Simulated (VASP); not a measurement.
Output of a VASP run:

### OSZICAR
```
...
DAV:   5    -0.258306438277E+02   -0.15229E-02   -0.15206E-02  2460   0.772E-01    0.223E+01
DAV:   6    -0.225616799478E+02    0.32690E+01   -0.17940E+01  2056   0.333E+01    0.970E+00
DAV:   7    -0.224323930063E+02    0.12929E+00   -0.11886E+00  2236   0.864E+00    0.645E+00
DAV:   8    -0.224028384047E+02    0.29555E-01   -0.22184E-01  2012   0.405E+00    0.850E-01
DAV:   9    -0.223975003237E+02    0.53381E-02   -0.54095E-02  2156   0.153E+00    0.397E-01
DAV:  10    -0.223969887709E+02    0.51155E-03   -0.47406E-03  1956   0.740E-01    0.198E-01
DAV:  11    -0.223969657779E+02    0.22993E-04   -0.26678E-04  2016   0.195E-01    0.389E-02
DAV:  12    -0.223969625474E+02    0.32305E-05   -0.10059E-05  2400   0.308E-02    0.331E-03
DAV:  13    -0.223969625190E+02    0.28423E-07   -0.28931E-07  1172   0.693E-03
   1 F= -.22396963E+02 E0= -.22397214E+02  d E =-.223970E+02
       N       E                     dE             d eps       ncg     rms          rms(c)
DAV:   1    -0.237190751563E+02   -0.13221E+01   -0.48524E+01  1736   0.838E+01    0.178E+01
DAV:   2    -0.224635080703E+02    0.12556E+01   -0.23252E+00  1736   0.194E+01    0.505E+00
DAV:   3    -0.222578486876E+02    0.20566E+00   -0.17012E+00  2464   0.120E+01    0.262E+00
DAV:   4    -0.222807367617E+02   -0.22888E-01   -0.27704E-02  2052   0.199E+00    0.138E+00
DAV:   5    -0.223015887557E+02   -0.20852E-01   -0.20038E-02  2736   0.907E-01    0.487E-01
DAV:   6    -0.223064858245E+02   -0.48971E-02   -0.84600E-03  2792   0.643E-01    0.765E-02
DAV:   7    -0.223064984901E+02   -0.12666E-04   -0.72114E-05  1988   0.105E-01    0.365E-02
DAV:   8    -0.223065107131E+02   -0.12223E-04   -0.19025E-05  2136   0.599E-02    0.621E-03
DAV:   9    -0.223065103404E+02    0.37272E-06   -0.44575E-07  1104   0.798E-03
   2 F= -.22306510E+02 E0= -.22306731E+02  d E =0.904522E-01
       N       E                     dE             d eps       ncg     rms          rms(c)
DAV:   1    -0.229591621639E+02   -0.65265E+00   -0.20156E+01  1748   0.561E+01    0.105E+01
DAV:   2    -0.225258921854E+02    0.43327E+00   -0.13928E+00  1888   0.143E+01    0.356E+00
DAV:   3    -0.224105771797E+02    0.11532E+00   -0.66078E-01  2496   0.792E+00    0.148E+00
DAV:   4    -0.224177066243E+02   -0.71294E-02   -0.11947E-02  2036   0.137E+00    0.757E-01
DAV:   5    -0.224249703657E+02   -0.72637E-02   -0.45283E-03  2700   0.443E-01    0.370E-01
DAV:   6    -0.224281314260E+02   -0.31611E-02   -0.48631E-03  2796   0.460E-01    0.527E-02
DAV:   7    -0.224281403797E+02   -0.89538E-05   -0.32150E-05  1932   0.679E-02    0.262E-02
DAV:   8    -0.224281463634E+02   -0.59837E-05   -0.78588E-06  2132   0.387E-02    0.151E-03
DAV:   9    -0.224281464280E+02   -0.64521E-07   -0.14489E-07  1000   0.485E-03
   3 F= -.22428146E+02 E0= -.22428386E+02  d E =-.311839E-01
       N       E                     dE             d eps       ncg     rms          rms(c)
DAV:   1    -0.224282412109E+02   -0.94847E-04   -0.27378E-03  1740   0.637E-01    0.122E-01
DAV:   2    -0.224281753145E+02    0.65896E-04   -0.16526E-04  1772   0.160E-01    0.368E-02
DAV:   3    -0.224281621217E+02    0.13193E-04   -0.86455E-05  2496   0.877E-02    0.173E-02
DAV:   4    -0.224281632229E+02   -0.11013E-05   -0.14551E-06  1644   0.152E-02    0.945E-03
DAV:   5    -0.224281643059E+02   -0.10829E-05   -0.71001E-07  1040   0.623E-03    0.420E-03
DAV:   6    -0.224281646576E+02   -0.35171E-06   -0.76413E-07  1156   0.634E-03
   4 F= -.22428165E+02 E0= -.22428404E+02  d E =-.312021E-01
```

### OUTCAR
```
------------------------ aborting loop because EDIFF is reached ----------------------------------------
  FORCE on cell =-STRESS in cart. coord.  units (eV):
  Direction    XX          YY          ZZ          XY          YZ          ZX
  --------------------------------------------------------------------------------------
  Total       -0.0042618     -0.0042618     -0.0042618      0.0000000     -0.0000000      0.0000000
  in kB       -0.2941065     -0.2941065     -0.2941065      0.0000000     -0.0000000      0.0000000
  external PRESSURE =      -0.2941065 kB  Pullay stress =       0.0000000 kB
  volume of cell :       23.22
      direct lattice vectors                 reciprocal lattice vectors
    -0.000000000  2.264243450  2.264243450    -0.220824311  0.220824311  0.220824311
     2.264243450  0.000000000  2.264243450     0.220824311 -0.220824311  0.220824311
     2.264243450  2.264243450 -0.000000000     0.220824311  0.220824311 -0.220824311
  FREE ENERGIE OF THE ION-ELECTRON SYSTEM (eV)
  ---------------------------------------------------
  free  energy   TOTEN  =       -22.4281646576 eV

  energy  without entropy=      -22.4288827817  energy(sigma->0) =      -22.42840403

 reached required accuracy - stopping structural energy minimisation
```
(Selected blocks of OUTCAR.)

File POSCAR:
```
ZrN
1
    0.0000000000     2.2942650000     2.2942650000
    2.2942650000     0.0000000000     2.2942650000
    2.2942650000     2.2942650000     0.0000000000
Zr N
1 1
Direct
  0.5000000000   0.5000000000   0.5000000000
  0.0000000000   0.0000000000   0.0000000000
```

**Question.** Write an INCAR and KPOINTS that could have produced this output.

**Answer.** Several could match; the one computed here: the input of the run itself, LDA (Ceperley-Alder, Perdew-Zunger), plane waves, VASP's LDA PAW potentials (set 64).

INCAR:
```
SYSTEM = ZrN
PREC = Accurate
ENCUT = 520
EDIFF = 1E-6
NELM = 100
ALGO = Normal
LREAL = .FALSE.
LASPH = .TRUE.
ISMEAR = 1
SIGMA = 0.1
LMAXMIX = 4
LWAVE = .FALSE.
LCHARG = .FALSE.
IBRION = 2
ISIF = 3
NSW = 60
EDIFFG = -0.01
```

KPOINTS:
```
Automatic mesh
0
Gamma
12 12 12
0 0 0
```

POTCAR, in this order: Zr_sv N (LDA.64 set). Program: vasp_std.

Energy and stress use the plane-wave basis of the starting cell.

The structure comes from a computed database's ZrN entry (Fm-3m); how it stands against other phases isn't given here. This run relaxes it. Symmetry was kept, so distortions that lower it aren't found. The electron count is odd and the run is not spin-polarised, which forces a metal.
